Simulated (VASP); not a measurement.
Data:

```
CELL_PARAMETERS angstrom
      0.00000     2.07727     2.10842
      2.07727     0.00000     2.10842
      2.07727     2.07727     0.00000
ATOMIC_POSITIONS crystal
  Au 0.00000 0.00000 0.00000
```

These are PBE GGA, VASP's PBE PAW potentials (set 64) (plane waves; VASP) values and carry that method's errors. Run with 480 eV cut-off, 14×14×14 Γ-centred mesh, first-order Methfessel-Paxton smearing of 0.10 eV, potentials Au.

**Question.** Give the stress tensor in GPa (positive for a compressed cell).

**Answer.** 
```
-1.79   0.00   0.00
 0.00  -1.79   0.00
 0.00   0.00  -2.27
```
The pressure is its mean diagonal, -1.95 GPa.

The compound is Au in the fcc structure. This cell was strained or had an atom moved on purpose.
